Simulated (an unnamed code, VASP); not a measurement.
# MoW5S12 in two plane-wave programs, part 2 of 2

One calculation is typed for both programs; each brings its own data sets. How far apart do they land? The cell is taken from a series of runs on this material, whose earlier steps may have relaxed, scaled, displaced or heated it; both programs get it as it stands.

VASP 6.6.1 and the unnamed code.

So far: Set-up; VASP: single point, r2SCAN.

The structure was built from a prototype and need not be the compound's stable phase.

## Step 3: unnamed code: single point, r2SCAN

Level of this step: the unnamed code beside VASP: Kohn-Sham DFT, plane waves, r2SCAN (unnamed code).

The unnamed code runs on its default PAW (the set named soft_2) files.

The same cell, functional, mesh and smearing now go to the unnamed code, which takes its cutoff from its data sets.

File input.yaml:

```yaml
crystal:
  lattice:
    - [3.15825, -5.4702494631, 0.0]
    - [4.737375, -0.9117082439, -6.1616666666]
    - [3.15825, 3.6468329754, 6.1616666666]
  atoms:
    - { symbol: W, position: [0.4995721391, -3.56863e-05, 0.0002334685] }
    - { symbol: W, position: [0.0006900792, -0.0004545583, -0.0001628176] }
    - { symbol: W, position: [0.6665415825, 0.3342271681, 0.3344969148] }
    - { symbol: Mo, position: [0.1668116837, 0.3330446495, 0.3334166796] }
    - { symbol: W, position: [0.8331804885, 0.6661218494, 0.6663993388] }
    - { symbol: W, position: [0.3338777751, 0.6661319569, 0.6663840859] }
    - { symbol: S, position: [0.9872895595, 0.3036720776, 0.5575003723] }
    - { symbol: S, position: [0.4877936773, 0.3036817687, 0.5574925253] }
    - { symbol: S, position: [0.1543216905, 0.636322417, 0.890024598] }
    - { symbol: S, position: [0.6542548664, 0.6368623717, 0.8906853757] }
    - { symbol: S, position: [0.3209308075, 0.9696685709, 0.2234484264] }
    - { symbol: S, position: [0.8207413176, 0.9707474677, 0.2240821792] }
    - { symbol: S, position: [0.7902023531, 0.5852491976, 0.3321921787] }
    - { symbol: S, position: [0.2906518544, 0.5852435147, 0.3321692588] }
    - { symbol: S, position: [0.9572332305, 0.9178833924, 0.6648395815] }
    - { symbol: S, position: [0.457109483, 0.918510684, 0.6653568267] }
    - { symbol: S, position: [0.1238258172, 0.2512414663, -0.0017356672] }
    - { symbol: S, position: [0.6239715947, 0.2518816921, -0.0008233255] }
kpoints:
  mp_grid: { grid: [4, 4, 4] }
scf:
  occupations: { method: fermi_dirac, width: 0.02 }
  n_extra_bands: 17
hamiltonian:
  xc: r2scan
  pseudopotentials: { kind: paw }
output:
  forces: true
  stress: true
  efg: { contact_densities: true }
  dos:
    projected:
      site_lists:
        W: [0, 1, 2, 4, 5]
        Mo: [3]
        S: [6, 7, 8, 9, 10, 11, 12, 13, 14, 15, 16, 17]
    de: 0.05
    e_range: [-30, 12]
    method: { smearing: { sigma: 0.1, scheme: gaussian } }
  eigenstates:
    kpoints:
      - [0.0, 0.0, 0.0]
      - [0.0, 0.125, -0.125]
      - [0.0, 0.25, -0.25]
      - [0.0, 0.375, -0.375]
      - [0.0, 0.5, -0.5]
      - [-0.1274952, 0.4362524, -0.4681262]
      - [-0.2549904, 0.3725048, -0.4362524]
      - [-0.3824856, 0.3087572, -0.4043786]
      - [0.4900192, 0.2450096, -0.3725048]
      - [0.362524, 0.181262, -0.340631]
      - [0.2350288, 0.1175144, -0.3087572]
      - [0.1075336, 0.0537668, -0.2768834]
      - [-0.0199616, -0.0099808, -0.2450096]
      - [-0.1474568, -0.0737284, -0.2131358]
      - [-0.274952, -0.137476, -0.181262]
      - [-0.362524, 0.456214, 0.137476]
      - [-0.30210333, -0.453155, 0.19789667]
      - [-0.24168267, -0.362524, 0.25831733]
      - [-0.181262, -0.271893, 0.318738]
      - [-0.12084133, -0.181262, 0.37915867]
      - [-0.06042067, -0.090631, 0.43957933]
      - [0.0, 0.0, 0.5]
      - [0.1, 0.0, 0.45]
      - [0.2, 0.0, 0.4]
      - [0.3, 0.0, 0.35]
      - [0.4, 0.0, 0.3]
      - [-0.5, 0.0, 0.25]
      - [-0.4, 0.0, 0.2]
      - [-0.3, 0.0, 0.15]
      - [-0.2, 0.0, 0.1]
      - [-0.1, 0.0, 0.05]
      - [-0.1362524, -0.0681262, 0.0340631]
      - [-0.2725048, -0.1362524, 0.0681262]
      - [-0.4087572, -0.2043786, 0.1021893]
      - [0.4549904, -0.2725048, 0.1362524]
      - [0.318738, -0.340631, 0.1703155]
      - [0.1824856, -0.4087572, 0.2043786]
      - [0.0462332, -0.4768834, 0.2384417]
      - [-0.0900192, 0.4549904, 0.2725048]
      - [-0.2262716, 0.3868642, 0.3065679]
      - [-0.362524, 0.318738, 0.340631]
      - [-0.318738, -0.340631, -0.021893]
      - [-0.2390535, -0.38047325, -0.14141975]
      - [-0.159369, -0.4203155, -0.2609465]
      - [-0.0796845, -0.46015775, -0.38047325]
    e_range: [-9.0, 7.0]
    unfold: { supercell_matrix: [[0, -2, 2], [1, -2, 0], [2, 0, -1]] }
```

The run is started by

```bash
> dft run input.yaml --threads 8 --pin off --max-ram 12288MiB --backend cpu --events-out ev --progress --plain --runs-dir out
```

Numbers of over 12 decimals in the logs are rounded to 6 here.

The log of the run:

```text
scf.n_extra_bands = 17 over 78 filled bands (N_el = 156.0): the run solves 95 bands
Mo, W: output.efg is read without spin–orbit coupling, which moves field gradients at and beside such atoms by some per cent and up to a factor of two; PAW files take it under magnetization.noncollinear and magnetization.spin_orbit
Engine: dft, x86_64-unknown-linux-gnu
Pseudopotentials: kind: paw
Pseudopotential: W, paw, valence charge 14, recommended cutoff 500 eV (meta_gga), W.paw
Pseudopotential: Mo, paw, valence charge 14, recommended cutoff 500 eV (meta_gga), Mo.paw
Pseudopotential: S, paw, valence charge 6, recommended cutoff 500 eV (meta_gga), S.paw
Functional definition: r2SCAN
  parameter k0 = 0.174
  parameter k1 = 0.065
  parameter a1 = 4.9479
  exchange = r2scan_x(k0 = k0, k1 = k1, a1 = a1)
  correlation = r2scan_c
Crystal: 18 atoms, lattice volume = 319.355 Å³
Basis set: ecut = 500 eV, 8133 PW (Γ), exchange–correlation on 192×240×240 points (64 copies of the dense FFT grid, shifted against one another)
Bands: 95, of which v1, the nominal top of the filled ones, is band 78 counted from 1 (77 counted from 0)
Symmetry: 1 space group operations
Space group: P1 (ITA 1), of the structure as read, at distance tolerance 6.8e-5 Å
k-points: 36 of 64 (time reversal used)
Non-local potential: W, projectors of the file, l = 0: 3, l = 1: 2, l = 2: 2, l = 3: 1
Non-local potential: Mo, projectors of the file, l = 0: 3, l = 1: 2, l = 2: 2, l = 3: 1
Non-local potential: S, projectors of the file, l = 0: 2, l = 1: 2, l = 2: 2
PAW form: soft (Blöchl's): semilocal exchange-correlation on the pseudo side does not see the compensation charge
PAW frozen core: W, regenerated for the run's functional (the file was generated under x = pbe(κ = 0.804, μ = 0.219515), c = pbe(β = 0.066725))
PAW frozen core: Mo, regenerated for the run's functional (the file was generated under x = pbe(κ = 0.804, μ = 0.219515), c = pbe(β = 0.066725))
PAW frozen core: S, regenerated for the run's functional (the file was generated under x = pbe(κ = 0.804, μ = 0.219515), c = pbe(β = 0.066725))
PAW one-centre angular grid: W, 590 points (default); XC on 160 Gauss nodes
PAW one-centre angular grid: Mo, 590 points (default); XC on 160 Gauss nodes
PAW one-centre angular grid: S, 302 points (default); XC on 160 Gauss nodes
Initial density: superposition of atomic densities (neutral atoms: chi_scale 0, normalization atom), corrected by the library's trained network
Initial wavefunctions: pseudopotential atomic-orbital guess
Functional: x = r2scan, c = r2scan; τ floored in thin density (d = 2e-4 eV/Å³)
SCF iter   1: F=—  HF=-67839.870305 eV  |F-HF|=—  |Δ(HF+E_count)|=         —  Δρ=9.47e-3  dr2=3.69e-1  dr2_τ=4.96e-1  ethr=1.77e-3  ⟨swp⟩=6.7  Hψ=14207  notcnv=0  defer=8
preconditioner: auto → Resta (q_TF=auto, 2.421 Å⁻¹)  ε∞=7.1  [insulator: Δε(μ)=1.158 eV  Ē_g=8.722 eV  σ=0.020 eV  W_gap=1.00  n_scr=78 (ndim 8)  ℏωp=21.6 eV  f_vac=0.016  D(μ)=0.00/eV (n_scr^D=0)  ε∞_Penn≈7.1]
SCF iter   2: F=—  HF=-67840.260933 eV  |F-HF|=—  |Δ(HF+E_count)|=   3.91e-1  Δρ=5.91e-3  dr2=1.50e-1  dr2_τ=2.81e-2  ethr=2.37e-4  ⟨swp⟩=3.0  Hψ=5959  notcnv=0  defer=358
SCF iter   3: F=—  HF=-67840.259028 eV  |F-HF|=—  |Δ(HF+E_count)|=   1.90e-3  Δρ=3.63e-3  dr2=2.40e-2  dr2_τ=2.11e-3  ethr=9.63e-5  ⟨swp⟩=3.0  Hψ=4446  notcnv=0  defer=358
SCF iter   4: F=—  HF=-67840.275630 eV  |F-HF|=—  |Δ(HF+E_count)|=   1.66e-2  Δρ=1.36e-3  dr2=1.10e-2  dr2_τ=1.88e-3  ethr=1.54e-5  ⟨swp⟩=4.0  Hψ=7318  notcnv=0  defer=358
SCF iter   5: F=—  HF=-67840.274300 eV  |F-HF|=—  |Δ(HF+E_count)|=   1.33e-3  Δρ=2.66e-4  dr2=2.39e-4  dr2_τ=1.83e-5  ethr=7.04e-6  ⟨swp⟩=2.0  Hψ=4452  notcnv=0  defer=358
SCF iter   6: F=—  HF=-67840.274354 eV  |F-HF|=—  |Δ(HF+E_count)|=   5.41e-5  Δρ=1.07e-4  dr2=8.63e-5  dr2_τ=8.07e-6  ethr=1.53e-7  ⟨swp⟩=2.1  Hψ=5135  notcnv=0  defer=358
SCF iter   7: F=—  HF=-67840.274203 eV  |F-HF|=—  |Δ(HF+E_count)|=   1.51e-4  Δρ=6.37e-5  dr2=3.34e-5  dr2_τ=3.50e-6  ethr=5.54e-8  ⟨swp⟩=2.0  Hψ=4812  notcnv=0  defer=358
SCF iter   8: F=—  HF=-67840.274204 eV  |F-HF|=—  |Δ(HF+E_count)|=   1.18e-6  Δρ=1.35e-5  dr2=4.20e-7  dr2_τ=8.37e-8  ethr=2.14e-8  ⟨swp⟩=2.0  Hψ=4533  notcnv=0  defer=358
SCF iter   9: F=-67840.274204 eV  HF=-67840.274204 eV  |F-HF|=2.18e-8  |Δ(HF+E_count)|=   5.22e-7  Δρ=3.41e-6  dr2=6.02e-8  dr2_τ=8.64e-9  ethr=6.41e-11  ⟨swp⟩=11.2  Hψ=16860  notcnv=0
SCF 1 converged in 9 iterations: F = -67840.274204 eV  dr2 = 6.02e-8
  greatest PAW one-centre occupation: 0.999 electrons in one spin orbital (limit 2), on the W atom at site 2 (counted from 0), in its partial waves of l = 0
NSCF: frozen V_eff on 45 k-points
SCF converged after 9 iterations
Free energy (F): -67840.274204 eV
Harris-Foulkes:  -67840.274204 eV  (|F-HF|=2.18e-8)
Internal energy: -67840.274204 eV  (E = F + TS)
E sigma→0 (E₀):  -67840.274204 eV
Fermi energy:    12.090652 eV
--- Per-component energies (eV) ---
  E_band       = -1209.170894
  E_kinetic    = 3995.269395
  E_local      = -10769.891839  (includes V_loc(G=0)·N_el)
  E_nonlocal   = 487.827650
  E_hartree    = 4256.528272
  E_xc         = -2532.311651
  E_vxc        = -2699.944686  (∫ρ·V_xc dr)
  E_paw        = -53497.212020  (= ΣΔE_a)
  E_vpaw       = -872.486010  (= ΣTr[D̂ρ^β])
  E_aug_tail   = -0.000234  (compensation charges beyond the density's cutoff)
  E_vtau       = 137.002832  (kinetic-family band-sum trace: ∫τ·v_τ [+ j·A + Jᵃ·Aᵃ] dr)
  E_ewald      = -9776.005628
  E_core_change = -4.478149  (= ΣΔE_core)
  E_smearing   = -0.000000  (= −TS)
  E_closure    = 0.000000  (closes the sum)
  Σ components = -67840.274204   (vs F -67840.274204, Δ=0.00e0)
--- Forces (eV/Å), atoms counted from 1 ---
  atom   1  W      0.00138837     0.00200816    -0.00061468
  atom   2  W      0.00198061     0.00101085    -0.00046951
  atom   3  W     -0.00022751    -0.00020504    -0.00042372
  atom   4  Mo    -0.00617135    -0.00264874    -0.00054783
  atom   5  W      0.00110037     0.00039521    -0.00116321
  atom   6  W     -0.00008710    -0.00121102    -0.00112556
  atom   7  S      0.00052476     0.00105305    -0.00013188
  atom   8  S      0.00140959     0.00035149    -0.00020223
  atom   9  S      0.00048402     0.00067415     0.00080918
  atom  10  S     -0.00036860    -0.00069621     0.00073976
  atom  11  S     -0.00043511    -0.00107359     0.00112498
  atom  12  S     -0.00054103     0.00001350     0.00084352
  atom  13  S      0.00128441     0.00099671     0.00061017
  atom  14  S      0.00137910     0.00072469     0.00071449
  atom  15  S      0.00019624    -0.00020723    -0.00010491
  atom  16  S     -0.00078926    -0.00027421     0.00023863
  atom  17  S     -0.00140682    -0.00100429    -0.00058927
  atom  18  S      0.00027475     0.00007597     0.00029765
  max |Σ_I F_I| component: 1.65e-5 eV/Å
--- Stress (GPa, compression-positive) ---
        3.130367       0.003139       0.000222
        0.003139       3.126471       0.000275
        0.000222       0.000275       2.289940
  P = ⅓ Tr σ = 2.8489 GPa (28.489 kbar)
--- PAW observables at the nuclei: V_zz in 10²¹ V/m², potentials from the cell's mean, atoms counted from 1 ---
  atom   1  W  V_zz =   -17.742699   η = 0.1212   by run symmetry: allowed
            electrostatic potential = -14805.709962 V   contact ρ = 8817946.005492 e/Å³
  atom   2  W  V_zz =   -17.888678   η = 0.1294   by run symmetry: allowed
            electrostatic potential = -14805.709765 V   contact ρ = 8817945.910699 e/Å³
  atom   3  W  V_zz =   -18.018851   η = 0.0974   by run symmetry: allowed
            electrostatic potential = -14805.694633 V   contact ρ = 8817948.000006 e/Å³
  atom   4  Mo V_zz =    -6.790550   η = 0.0073   by run symmetry: allowed
            electrostatic potential = -6352.084995 V   contact ρ = 594829.319664 e/Å³
  atom   5  W  V_zz =   -17.676781   η = 0.1260   by run symmetry: allowed
            electrostatic potential = -14805.708558 V   contact ρ = 8817945.891705 e/Å³
  atom   6  W  V_zz =   -17.773993   η = 0.1286   by run symmetry: allowed
            electrostatic potential = -14805.704100 V   contact ρ = 8817945.582100 e/Å³
  atom   7  S  V_zz =    -4.777432   η = 0.1680   by run symmetry: allowed
            electrostatic potential = -1637.907330 V   contact ρ = 19741.024288 e/Å³
  atom   8  S  V_zz =    -4.784096   η = 0.1682   by run symmetry: allowed
            electrostatic potential = -1637.908984 V   contact ρ = 19741.017603 e/Å³
  atom   9  S  V_zz =    -4.614990   η = 0.0358   by run symmetry: allowed
            electrostatic potential = -1637.890939 V   contact ρ = 19740.857694 e/Å³
  atom  10  S  V_zz =    -4.499811   η = 0.0388   by run symmetry: allowed
            electrostatic potential = -1637.888507 V   contact ρ = 19740.873586 e/Å³
  atom  11  S  V_zz =    -4.835960   η = 0.1480   by run symmetry: allowed
            electrostatic potential = -1637.909086 V   contact ρ = 19741.008734 e/Å³
  atom  12  S  V_zz =    -4.732607   η = 0.0214   by run symmetry: allowed
            electrostatic potential = -1637.893051 V   contact ρ = 19740.842611 e/Å³
  atom  13  S  V_zz =    -4.967204   η = 0.1641   by run symmetry: allowed
            electrostatic potential = -1637.912486 V   contact ρ = 19740.986507 e/Å³
  atom  14  S  V_zz =    -4.966487   η = 0.1650   by run symmetry: allowed
            electrostatic potential = -1637.913600 V   contact ρ = 19740.986084 e/Å³
  atom  15  S  V_zz =    -4.781394   η = 0.0351   by run symmetry: allowed
            electrostatic potential = -1637.894285 V   contact ρ = 19740.818819 e/Å³
  atom  16  S  V_zz =    -4.669018   η = 0.0359   by run symmetry: allowed
            electrostatic potential = -1637.892596 V   contact ρ = 19740.837285 e/Å³
  atom  17  S  V_zz =    -5.036560   η = 0.1450   by run symmetry: allowed
            electrostatic potential = -1637.915381 V   contact ρ = 19740.965730 e/Å³
  atom  18  S  V_zz =    -4.903141   η = 0.0209   by run symmetry: allowed
            electrostatic potential = -1637.896184 V   contact ρ = 19740.798378 e/Å³
--- Band table (eV; the first three rows and the last of 36) ---
  k-point 0: bands = [... 74 lower, 9.8986, 10.1368, 10.1562, 10.2632, 13.3334, 13.5632, 13.5882, 13.6364, ... 13 higher]
  k-point 1: bands = [... 74 lower, 10.0165, 10.0651, 10.1487, 10.6350, 13.4202, 13.4714, 13.5802, 13.6809, ... 13 higher]
  k-point 2: bands = [... 74 lower, 10.1365, 10.1566, 10.5195, 10.5387, 13.3026, 13.3729, 13.5192, 13.6087, ... 13 higher]
  k-point 35: bands = [... 74 lower, 10.1554, 10.1907, 10.2388, 10.2561, 12.8711, 12.9172, 13.2320, 13.2661, ... 13 higher]
```

The job ended after 61 s (8 threads of AMD EPYC 7B13 (Zen 3), shared host; peak memory 3.5 GiB).

Reading the cycles: dr2 is the Hartree energy of the density residual (eV), the measure of convergence; HF is the Harris–Foulkes estimate of the energy, which meets the free energy F at convergence.

## Step 4: Side by side

Known differences besides the potentials themselves: VASP keeps PBE cores, the unnamed code makes them for the functional; the data sets hold 156 valence electrons in the unnamed code (on its default PAW (the set named soft_2) files) and 116 in VASP; the cutoff is 500 eV in the unnamed code and 660 eV in VASP. Total energies have different zeros and are not compared.

Compared:

```tsv
quantity	unnamed code	VASP	difference
pressure (GPa)	2.85	2.29	+0.55
gap on the k mesh (eV)	1.162	1.183	-0.021
```

Forces on 7 of the 18 atoms, those with the largest forces and the largest differences (eV/Å; atoms numbered as in POSCAR):

```tsv
atom	unnamed code x, y, z	VASP x, y, z
S9	0.000, 0.001, 0.001	0.002, 0.001, -0.053
S10	0.000, -0.001, 0.001	0.000, -0.001, -0.052
S12	-0.001, 0.000, 0.001	-0.002, -0.001, -0.053
S14	0.001, 0.001, 0.001	0.013, -0.006, 0.036
S15	0.000, 0.000, 0.000	0.001, 0.000, 0.054
S16	-0.001, 0.000, 0.000	-0.001, 0.000, 0.054
S18	0.000, 0.000, 0.000	-0.001, -0.001, 0.055
```

The forces differ by 23 meV/Å r.m.s., where the r.m.s. force is 0.001 eV/Å in the unnamed code and 0.023 eV/Å in VASP: the atoms lie near their places of rest in the unnamed code, so a percentage would say little (all taken over all components). A gap on the mesh is an upper bound, since the band edges may lie between its points; neither run holds spin-orbit coupling, which can move the band edges of a compound of W.

## Step 5: Outcome

| Quantity | Value |
| --- | --- |
| r.m.s. force difference (single point, r2SCAN) | 23 meV/Å |
| difference in pressure (single point, r2SCAN) | 0.55 GPa |

**Reading.** The r.m.s. force difference is 23 meV/Å (single point, r2SCAN), beyond the 12 meV/Å picked in this series as the mark of a large difference. The data sets hold unlike numbers of valence electrons (156 in the unnamed code and 116 in VASP), so part of the differences may come from the potentials. What causes the difference of the single point, r2SCAN pair stays open here. How closely two codes agree says nothing of how well the functional describes the real material.

[Lines on the potential files, build, host, timing and source positions are cut from VASP's logs without a mark.]

[Logs are printed without paths, hosts, clocks, repeated set-up lines and the standing remarks that a program may print on its own settings, such as how far it seeks lower states.]

[Hosts, paths, dates, database ids (printed as entryN), source tags and the programs' standing remarks are cut or masked in the printed files.]

[VASP runs that did not converge can be left out without a line of their own.]
